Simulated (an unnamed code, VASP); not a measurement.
# HfTeS: VASP beside the unnamed code, part 2 of 2

Aim: how closely do two programs agree when they are given the same cell, functional and k mesh? The cell is taken from a series of runs on this material, whose earlier steps may have relaxed, scaled, displaced or heated it; both programs get it as it stands.

VASP 6.6.1 and the unnamed code.

So far: Starting point; the unnamed code: zone-centre phonons, PBEsol.

**3. VASP: zone-centre phonons, PBEsol**

Level of this step: PBEsol; plane waves and PAW (Hf_pv, S, Te) (VASP).

The same cell, functional, mesh and smearing now go to VASP, with its own data sets.

Lines of VASP's logs that name or quote its potential files are left out.

INCAR

```
SYSTEM = HfTeS
PREC = Accurate
ENCUT = 500
EDIFF = 1E-08
NELM = 120
ISMEAR = 1
SIGMA = 0.2
LREAL = .FALSE.
ALGO = Normal
GGA = PS
NBANDS = 17
LASPH = .TRUE.
LORBIT = 11
LWAVE = .FALSE.
LCHARG = .FALSE.
ISIF = 2
IBRION = 8
GGA_COMPAT = .FALSE.
NELMDL = -8
KPAR = 2
```

POSCAR

```
HfTeS
1.0
    3.9211174858      0.0000000000      0.0000000000
   -1.9605587429      3.2340831941      0.0000000000
    0.0000000000      0.0000000000     30.0000000000
Hf S Te
1 1 1
Direct
    0.9989620700      0.9979241400      0.3390637038
    0.3379294936      0.6758589872      0.3806435590
    0.6631084364      0.3262168728      0.2769594037
```

KPOINTS

```
Automatic mesh
0
Gamma
15 15 1
0 0 0
```

The projector-augmented-wave data sets are Hf_pv, S and Te (PBE family, release 64).

Run with:

```console
> mpirun -np 2 vasp_std
```

Numbers of over 12 decimals in the logs are rounded to 6 here.

The program printed:

```text
[banner, memory and clock lines left out]
running    2 mpi-ranks, on    1 nodes
 distrk:  each k-point on    1 cores,    2 groups
 distr:  one band on    1 cores,    1 groups

 POSCAR found type information on POSCAR HfS Te
 POSCAR found :  3 types and       3 ions
|                                                                             |
|               ----> ADVICE to this user running VASP <----                  |
|                                                                             |
|     You enforced a specific xc type in the INCAR file but a different       |
|     [... a line on the potential file left out ...]
|     I HOPE YOU KNOW WHAT YOU ARE DOING!                                     |
|                                                                             |

 LDA part: xc-table for (Slater+PW92), standard interpolation
 POSCAR, INCAR and KPOINTS ok, starting setup
 FFT: planning ... GRIDC
 FFT: planning ... GRID_SOFT
 FFT: planning ... GRID
 WAVECAR not read
 entering main loop
       N       E                     dE             d eps       ncg     rms          rms(c)
DAV:   1     0.104160190640E+03    0.10416E+03   -0.86325E+03  2688   0.866E+02
DAV:   2    -0.961313772120E+01   -0.11377E+03   -0.11070E+03  2902   0.157E+02
DAV:   3    -0.229910959630E+02   -0.13378E+02   -0.13316E+02  3222   0.531E+01
DAV:   4    -0.232647720153E+02   -0.27368E+00   -0.27316E+00  3445   0.910E+00
DAV:   5    -0.232692590067E+02   -0.44870E-02   -0.44854E-02  3518   0.101E+00
DAV:   6    -0.232693229013E+02   -0.63895E-04   -0.63888E-04  3464   0.104E-01
DAV:   7    -0.232693239863E+02   -0.10849E-05   -0.10851E-05  3439   0.126E-02
DAV:   8    -0.232693240052E+02   -0.18961E-07   -0.18654E-07  3488   0.151E-03    0.454E+01
DAV:   9    -0.220016110565E+02    0.12677E+01   -0.40971E+00  2499   0.896E+00    0.326E+01
DAV:  10    -0.219559663265E+02    0.45645E-01   -0.17578E+00  2840   0.709E+00    0.838E+00
DAV:  11    -0.218841935266E+02    0.71773E-01   -0.37148E-01  2822   0.331E+00    0.166E+00
DAV:  12    -0.218814994872E+02    0.26940E-02   -0.48635E-02  2868   0.114E+00    0.499E-01
DAV:  13    -0.218811404116E+02    0.35908E-03   -0.38838E-03  2992   0.355E-01    0.182E-01
DAV:  14    -0.218809941280E+02    0.14628E-03   -0.40363E-04  3074   0.116E-01    0.962E-02
[...]
DAV:  24    -0.218816483558E+02   -0.26958E-05   -0.31435E-08  2707   0.507E-04    0.548E-04
DAV:  25    -0.218816552828E+02   -0.69270E-05   -0.21547E-07  2607   0.110E-03    0.293E-04
DAV:  26    -0.218816569179E+02   -0.16352E-05   -0.25807E-08  2547   0.372E-04    0.431E-04
DAV:  27    -0.218816577107E+02   -0.79271E-06   -0.45130E-09  2451   0.198E-04    0.234E-04
DAV:  28    -0.218816583053E+02   -0.59464E-06   -0.87472E-09  2248   0.229E-04    0.896E-05
DAV:  29    -0.218816583801E+02   -0.74771E-07    0.14190E-10  2598   0.643E-05    0.284E-05
DAV:  30    -0.218816584737E+02   -0.93665E-07   -0.45570E-10  2165   0.778E-05    0.365E-05
DAV:  31    -0.218816584768E+02   -0.30952E-08    0.33664E-10  2225   0.232E-05
   1 F= -.21881658E+02 E0= -.21882546E+02  d E =0.266361E-02
 Linear response reoptimize wavefunctions to high precision
DAV:   1    -0.218816584850E+02   -0.81604E-08    0.32384E-10  2197   0.234E-05
DAV:   2    -0.218816584850E+02   -0.10004E-10    0.34893E-10  1786   0.817E-06
 Linear response DOF=           9
 Linear response progress:
  Degree of freedom:   1/  9
       N       E                     dE             d eps       ncg     rms          rms(c)
RMM:   1    -0.219567940153E+00   -0.21957E+00    0.42221E+00  4024   0.130E+01
RMM:   2    -0.224761394947E+00   -0.51935E-02   -0.42020E-02  5825   0.133E+00    0.587E-01
RMM:   3    -0.224417153896E+00    0.34424E-03   -0.22007E-03  8368   0.228E-01    0.241E-01
RMM:   4    -0.224052478118E+00    0.36468E-03   -0.21057E-04  8178   0.787E-02    0.157E-01
RMM:   5    -0.223716848483E+00    0.33563E-03   -0.49464E-05  8404   0.425E-02    0.139E-02
RMM:   6    -0.223698094576E+00    0.18754E-04   -0.42779E-06  8708   0.110E-02    0.944E-03
[...]
RMM:  18    -0.270593988207E+00   -0.25596E-08   -0.49369E-08  4854   0.120E-04    0.636E-05
 first order change of Fermi-energy   0.22327E+01
 force on displaced ion       1 direction 3 :   0.000  -0.899 -14.385
 Linear response progress:
  Degree of freedom:   4/  9
       N       E                     dE             d eps       ncg     rms          rms(c)
RMM:   1    -0.105584506016E+00   -0.10558E+00    0.48508E-02  9637   0.186E+00
RMM:   2    -0.105588797616E+00   -0.42916E-05   -0.36696E-03  6475   0.338E-01    0.529E-01
RMM:   3    -0.105887655054E+00   -0.29886E-03   -0.51030E-04  6551   0.114E-01    0.311E-01
RMM:   4    -0.106502123225E+00   -0.61447E-03   -0.41547E-04  6532   0.932E-02    0.278E-02
RMM:   5    -0.106319234479E+00    0.18289E-03   -0.33666E-05  6737   0.283E-02    0.142E-02
RMM:   6    -0.106296983858E+00    0.22251E-04   -0.32683E-06  7349   0.898E-03    0.607E-03
RMM:   7    -0.106332886732E+00   -0.35903E-04   -0.15478E-06  6442   0.557E-03    0.238E-03
RMM:   8    -0.106319065483E+00    0.13821E-04   -0.11120E-07  6398   0.195E-03    0.127E-03
RMM:   9    -0.106318685685E+00    0.37980E-06   -0.38545E-08  7375   0.680E-04    0.264E-04
RMM:  10    -0.106317847302E+00    0.83838E-06   -0.29711E-08  6795   0.261E-04    0.745E-05
[...]
RMM:   1    -0.138796702382E+00   -0.13880E+00    0.40428E-02  5454   0.179E+00
RMM:   2    -0.137905595724E+00    0.89111E-03   -0.30624E-03  3673   0.308E-01    0.433E-01
RMM:   3    -0.137861275404E+00    0.44320E-04   -0.57041E-04  3881   0.105E-01    0.243E-01
RMM:   4    -0.137974951865E+00   -0.11368E-03   -0.18174E-04  4071   0.518E-02    0.373E-02
RMM:   5    -0.137922541162E+00    0.52411E-04   -0.13774E-05  3980   0.171E-02    0.227E-02
RMM:   6    -0.137891176216E+00    0.31365E-04   -0.19130E-06  3909   0.619E-03    0.899E-03
RMM:   7    -0.137885448817E+00    0.57274E-05   -0.40149E-07  3915   0.297E-03    0.176E-03
RMM:   8    -0.137891430463E+00   -0.59816E-05   -0.14865E-07  3906   0.137E-03    0.144E-03
RMM:   9    -0.137888024064E+00    0.34064E-05   -0.11625E-07  3931   0.108E-03    0.702E-04
RMM:  10    -0.137886176577E+00    0.18475E-05   -0.95232E-09  3787   0.330E-04    0.363E-04
RMM:  11    -0.137883821962E+00    0.23546E-05   -0.51889E-08  4067   0.544E-04    0.118E-04
RMM:  12    -0.137883534146E+00    0.28782E-06   -0.38794E-08  4158   0.311E-04    0.762E-05
RMM:  13    -0.137882919371E+00    0.61477E-06    0.34738E-09  4182   0.263E-04    0.618E-05
RMM:  14    -0.137882887801E+00    0.31570E-07   -0.62118E-08  4186   0.118E-04    0.302E-05
RMM:  15    -0.137882967111E+00   -0.79310E-07   -0.62058E-08  4293   0.127E-04    0.202E-05
RMM:  16    -0.137882954421E+00    0.12690E-07   -0.51499E-08  4045   0.512E-05    0.793E-06
RMM:  17    -0.137882921423E+00    0.32997E-07   -0.18033E-08  4044   0.502E-05    0.715E-06
RMM:  18    -0.137882901173E+00    0.20251E-07   -0.24551E-08  3920   0.339E-05    0.198E-06
RMM:  19    -0.137882894409E+00    0.67639E-08   -0.38229E-08  3815   0.271E-05    0.253E-06
 first order change of Fermi-energy  -0.16059E+01
 force on displaced ion       2 direction 3 :  -0.000  -0.411  -7.732
 Linear response progress:
  Degree of freedom:   7/  9
       N       E                     dE             d eps       ncg     rms          rms(c)
RMM:   1    -0.422212039117E-01   -0.42221E-01    0.32879E-02  9419   0.891E-01
RMM:   2    -0.431735328227E-01   -0.95233E-03   -0.18418E-03  7219   0.200E-01    0.239E-01
RMM:   3    -0.432736723138E-01   -0.10014E-03   -0.20136E-04  6758   0.703E-02    0.151E-01
RMM:   4    -0.434903054481E-01   -0.21663E-03   -0.78217E-05  6636   0.469E-02    0.109E-02
RMM:   5    -0.434624694744E-01    0.27836E-04   -0.45675E-06  7068   0.115E-02    0.663E-03
RMM:   6    -0.434502618423E-01    0.12208E-04   -0.83674E-07  6934   0.474E-03    0.204E-03
RMM:   7    -0.434517508198E-01   -0.14890E-05   -0.89394E-08  7284   0.146E-03    0.145E-03
RMM:   8    -0.434498301897E-01    0.19206E-05   -0.87936E-08  6941   0.586E-04    0.464E-04
RMM:   9    -0.434500791136E-01   -0.24892E-06   -0.11582E-09  7475   0.202E-04    0.219E-04
RMM:  10    -0.434501479883E-01   -0.68875E-07    0.52844E-08  7293   0.861E-05    0.696E-05
RMM:  11    -0.434501101214E-01    0.37867E-07    0.62807E-08  7654   0.305E-05    0.138E-05
RMM:  12    -0.434500854077E-01    0.24714E-07    0.54408E-08  7363   0.180E-05    0.860E-06
RMM:  13    -0.434500771937E-01    0.82140E-08    0.42376E-08  6573   0.150E-05    0.104E-06
 first order change of Fermi-energy  -0.75648E-03
 force on displaced ion       3 direction 1 :  -2.699   0.001   0.000
 Linear response progress:
  Degree of freedom:   8/  9
       N       E                     dE             d eps       ncg     rms          rms(c)
RMM:   1    -0.412883467400E-01   -0.41288E-01    0.29908E-02  5343   0.889E-01
RMM:   2    -0.422455132605E-01   -0.95717E-03   -0.18004E-03  4080   0.197E-01    0.243E-01
RMM:   3    -0.423385598249E-01   -0.93047E-04   -0.16799E-04  3854   0.664E-02    0.149E-01
RMM:   4    -0.425375230065E-01   -0.19896E-03   -0.72226E-05  3757   0.447E-02    0.105E-02
RMM:   5    -0.425137531846E-01    0.23770E-04   -0.44430E-06  3994   0.113E-02    0.614E-03
RMM:   6    -0.425033649036E-01    0.10388E-04   -0.65401E-07  3955   0.442E-03    0.244E-03
RMM:   7    -0.425031761461E-01    0.18876E-06   -0.77932E-08  4151   0.118E-03    0.149E-03
RMM:   8    -0.425026236619E-01    0.55248E-06   -0.25171E-08  3932   0.614E-04    0.504E-04
RMM:   9    -0.425022165400E-01    0.40712E-06   -0.15812E-08  4109   0.226E-04    0.151E-04
RMM:  10    -0.425024587247E-01   -0.24218E-06   -0.65086E-08  4034   0.105E-04    0.103E-04
RMM:  11    -0.425024028506E-01    0.55874E-07   -0.51838E-09  4021   0.503E-05    0.179E-05
RMM:  12    -0.425024013512E-01    0.14994E-08   -0.19466E-08  4132   0.258E-05    0.106E-05
 first order change of Fermi-energy   0.89377E-01
 force on displaced ion       3 direction 2 :  -0.000  -2.880  -0.409
 Linear response progress:
  Degree of freedom:   9/  9
       N       E                     dE             d eps       ncg     rms          rms(c)
RMM:   1    -0.789704050377E-01   -0.78970E-01    0.53547E-02  5284   0.940E-01
RMM:   2    -0.793487133679E-01   -0.37831E-03   -0.23190E-03  4130   0.231E-01    0.482E-01
RMM:   3    -0.792746171694E-01    0.74096E-04   -0.25659E-04  3752   0.806E-02    0.293E-01
RMM:   4    -0.793423786009E-01   -0.67761E-04   -0.98683E-05  3600   0.436E-02    0.428E-02
RMM:   5    -0.793248182546E-01    0.17560E-04   -0.14965E-05  3726   0.188E-02    0.133E-02
RMM:   6    -0.793158757194E-01    0.89425E-05   -0.13050E-06  3962   0.586E-03    0.760E-03
RMM:   7    -0.793097670253E-01    0.61087E-05   -0.44537E-07  4019   0.301E-03    0.259E-03
RMM:   8    -0.793140930908E-01   -0.43261E-05   -0.10560E-07  3893   0.124E-03    0.195E-03
RMM:   9    -0.793152691604E-01   -0.11761E-05   -0.15611E-08  4125   0.463E-04    0.124E-03
RMM:  10    -0.793159995220E-01   -0.73036E-06   -0.21745E-08  3904   0.385E-04    0.309E-04
RMM:  11    -0.793172091200E-01   -0.12096E-05   -0.18910E-08  3876   0.224E-04    0.167E-04
RMM:  12    -0.793180560787E-01   -0.84696E-06   -0.16689E-08  4184   0.257E-04    0.148E-04
RMM:  13    -0.793186892781E-01   -0.63320E-06    0.14800E-08  4218   0.222E-04    0.625E-05
RMM:  14    -0.793188099313E-01   -0.12065E-06    0.36036E-08  4249   0.944E-05    0.186E-05
RMM:  15    -0.793188539109E-01   -0.43980E-07    0.46862E-08  4284   0.675E-05    0.185E-05
RMM:  16    -0.793188194924E-01    0.34418E-07    0.61742E-08  4222   0.532E-05    0.252E-05
RMM:  17    -0.793188177037E-01    0.17887E-08    0.34836E-08  4012   0.304E-05    0.135E-05
 first order change of Fermi-energy  -0.62815E+00
 force on displaced ion       3 direction 3 :  -0.000  -0.422  -9.030
 Linear response finished
```

OUTCAR, selected parts (step 3):

```text
ion  position               nearest neighbor table
   1  0.999  0.998  0.339-   2 2.52   2 2.55   2 2.55   3 2.86   3 2.91   3 2.91
   2  0.338  0.676  0.381-   1 2.52   1 2.55   1 2.55
   3  0.663  0.326  0.277-   1 2.86   1 2.91   1 2.91

  LATTYP: Found a base centered orthorhombic cell.
 ALAT       =     3.9211174858
 B/A-ratio  =     1.6495721976
 C/A-ratio  =     7.6508801658

 Subroutine GETGRP returns: Found  2 space group operations
 (whereof  2 operations were pure point group operations)

The static configuration has the point symmetry C_1h.

 Found     64 irreducible k-points:

   k-points           NKPTS =     64   k-points in BZ     NKDIM =     64   number of bands    NBANDS=     17

   dimension x,y,z NGX =    30 NGY =   28 NGZ =  224
   dimension x,y,z NGXF=    60 NGYF=   56 NGZF=  448

   ENCUT  =  500.0 eV  36.75 Ry    6.06 a.u.   7.15  6.90 54.70*2*pi/ulx,y,z

   NELECT =      22.0000    total number of electrons

 k-points in reciprocal lattice and weights: Automatic mesh
   0.00000000  0.00000000  0.00000000       0.004
   0.06666667  0.00000000  0.00000000       0.018
   0.13333333  0.00000000  0.00000000       0.018
   0.20000000 -0.00000000  0.00000000       0.018
   0.26666667  0.00000000  0.00000000       0.018
   0.33333333 -0.00000000  0.00000000       0.018
   0.40000000 -0.00000000  0.00000000       0.018
   0.46666667 -0.00000000  0.00000000       0.018
   0.00000000  0.06666667  0.00000000       0.009
[...]
0.00000000  0.46666667  0.00000000       0.009
   0.06666667  0.46666667  0.00000000       0.009

 average (electrostatic) potential at core
       1 -46.0011       2 -94.6469       3 -96.4805

  Total       -2.2701502     -0.5187376     -0.0897332      0.0000000     -0.0039500      0.0000000
  in kB       -9.5605499     -2.1846207     -0.3779041      0.0000000     -0.0166353      0.0000000
  external PRESSURE =      -4.0410249 kB  Pullay stress =       0.0000000 kB

  energy-cutoff  :      500.00
  volume of cell :      380.44
      direct lattice vectors                 reciprocal lattice vectors
     3.921117486  0.000000000  0.000000000     0.255029339  0.154603320  0.000000000
    -1.960558743  3.234083194  0.000000000     0.000000000  0.309206641  0.000000000
     0.000000000  0.000000000 30.000000000     0.000000000  0.000000000  0.033333333

 POSITION                                       TOTAL-FORCE (eV/Angst)
 -----------------------------------------------------------------------------------
      1.96056      3.22737     10.17191        -0.000000      0.000915      0.021849
      0.00000      2.18578     11.41931         0.000000     -0.001670     -0.037363
      1.96056      1.05501      8.30878        -0.000000      0.000755      0.015515
 -----------------------------------------------------------------------------------
    total drift:                               -0.000003      0.000180     -0.000053

 Eigenvectors and eigenvalues of the dynamical matrix
 ----------------------------------------------------

   1 f  =    8.294957 THz    52.118754 2PiTHz  276.689991 cm-1    34.305171 meV
             X         Y         Z           dx          dy          dz
      1.960559  3.227370 10.171911     0.000000   -0.054409   -0.399821
      0.000000  2.185784 11.419307    -0.000000    0.150441    0.902225
      1.960559  1.055013  8.308782     0.000000   -0.010824    0.020589

   2 f  =    6.695482 THz    42.068952 2PiTHz  223.337226 cm-1    27.690274 meV
             X         Y         Z           dx          dy          dz
      1.960559  3.227370 10.171911     0.000000    0.262882   -0.054327
      0.000000  2.185784 11.419307    -0.000000   -0.938051    0.150352
      1.960559  1.055013  8.308782     0.000000    0.158979   -0.011042

   3 f  =    6.587540 THz    41.390735 2PiTHz  219.736687 cm-1    27.243865 meV
             X         Y         Z           dx          dy          dz
      1.960559  3.227370 10.171911    -0.263565   -0.000000   -0.000000
      0.000000  2.185784 11.419307     0.950412   -0.000000    0.000000
      1.960559  1.055013  8.308782    -0.165078   -0.000000    0.000000

   4 f  =    5.275438 THz    33.146553 2PiTHz  175.969660 cm-1    21.817447 meV
             X         Y         Z           dx          dy          dz
      1.960559  3.227370 10.171911    -0.000000    0.037087    0.554310
      0.000000  2.185784 11.419307     0.000000    0.020373    0.261796
      1.960559  1.055013  8.308782     0.000000   -0.053945   -0.787085

   5 f  =    2.688298 THz    16.891075 2PiTHz   89.671973 cm-1    11.117903 meV
             X         Y         Z           dx          dy          dz
      1.960559  3.227370 10.171911    -0.000000    0.631460   -0.044496
      0.000000  2.185784 11.419307    -0.000000    0.048261   -0.000130
      1.960559  1.055013  8.308782     0.000000   -0.770842    0.052455

   6 f  =    2.587839 THz    16.259869 2PiTHz   86.321003 cm-1    10.702436 meV
             X         Y         Z           dx          dy          dz
      1.960559  3.227370 10.171911     0.634669    0.000000   -0.000000
      0.000000  2.185784 11.419307     0.041977   -0.000000   -0.000000
      1.960559  1.055013  8.308782    -0.771643   -0.000000    0.000000

   7 f/i=    0.000807 THz     0.005070 2PiTHz    0.026914 cm-1     0.003337 meV
             X         Y         Z           dx          dy          dz
      1.960559  3.227370 10.171911     0.000000    0.203838    0.697444
      0.000000  2.185784 11.419307     0.000000    0.086351    0.295579
      1.960559  1.055013  8.308782     0.000000    0.172195    0.589532

   8 f/i=    0.001460 THz     0.009174 2PiTHz    0.048704 cm-1     0.006039 meV
             X         Y         Z           dx          dy          dz
      1.960559  3.227370 10.171911     0.726449   -0.000000   -0.000000
      0.000000  2.185784 11.419307     0.308148   -0.000000   -0.000000
      1.960559  1.055013  8.308782     0.614261   -0.000000   -0.000000

   9 f/i=    0.002032 THz     0.012767 2PiTHz    0.067776 cm-1     0.008403 meV
             X         Y         Z           dx          dy          dz
      1.960559  3.227370 10.171911     0.000000    0.697328   -0.203775
      0.000000  2.185784 11.419307     0.000000    0.295343   -0.086491
      1.960559  1.055013  8.308782     0.000000    0.589788   -0.172199

 ELASTIC MODULI CONTR FROM IONIC RELAXATION (kBar)
 Direction    XX          YY          ZZ          XY          YZ          ZX
 --------------------------------------------------------------------------------
 XX         -85.2533    -54.1529   -114.4001     -0.0000     35.1301      0.0000
 YY         -54.1529    -99.5170   -121.9966      0.0000    -53.6107     -0.0000
 ZZ        -114.4001   -121.9966   -206.1635     -0.0000     -8.1430      0.0000
 XY          -0.0000      0.0000     -0.0000    -13.8662      0.0000     36.7097
 YZ          35.1301    -53.6107     -8.1430      0.0000   -121.3282     -0.0000
 ZX           0.0000     -0.0000      0.0000     36.7097     -0.0000    -97.6552
 --------------------------------------------------------------------------------
```

**4. Differences**

Known differences besides the potentials themselves: the unnamed code cuts the interaction across the vacuum, VASP repeats the sheet without a dipole correction; the data sets hold 48 valence electrons in the unnamed code (on its PAW soft_1 files) and 22 in VASP; the cutoff is 420 eV in the unnamed code and 500 eV in VASP; the unnamed code makes its cores anew for this functional, VASP keeps those of its PBE data sets. Total energies have different zeros and are not compared.

Both answers:

```
             quantity  unnamed  VASP  difference
optical mode 1 (cm⁻¹)    87.0   86.3     +0.73 %
optical mode 2 (cm⁻¹)    90.2   89.7     +0.57 %
optical mode 3 (cm⁻¹)   175.9  176.0     -0.06 %
optical mode 4 (cm⁻¹)   220.8  219.7     +0.49 %
optical mode 5 (cm⁻¹)   223.9  223.3     +0.26 %
optical mode 6 (cm⁻¹)   276.3  276.7     -0.14 %
```

Modes are paired by rising frequency, not by their patterns, so a pair may set unlike modes beside each other; they are those without the splitting of longitudinal modes. Where the cell holds vacuum, a pressure given here is an average over it and none of the material.

**5. What came out**

| Property | Result |
| --- | --- |
| r.m.s. difference of the optical zone-centre modes, each program's sorted by frequency (zone-centre phonons, PBEsol) | 0.62 cm⁻¹ |
| difference in optical mode 1 (zone-centre phonons, PBEsol) | +0.7 % |

In words: The r.m.s. difference of the optical zone-centre modes, each program's sorted by frequency is 0.62 cm⁻¹ (zone-centre phonons, PBEsol). The data sets hold unlike numbers of valence electrons (48 in the unnamed code and 22 in VASP), so part of the differences may come from the potentials. Among the rows given in per cent, the largest difference of the zone-centre phonons, PBEsol pair is in optical mode 1, +0.7 %. How closely two codes agree says nothing of how well the functional describes the real material.

[Lines on the potential files, build, host, timing and source positions are cut from VASP's logs without a mark.]

[Logs are printed without paths, hosts, clocks, repeated set-up lines and the standing remarks that a program may print on its own settings, such as how far it seeks lower states.]

[Hosts, paths, dates, database ids (printed as entryN), source tags and the programs' standing remarks are cut or masked in the printed files.]

[VASP runs that did not converge can be left out without a line of their own.]
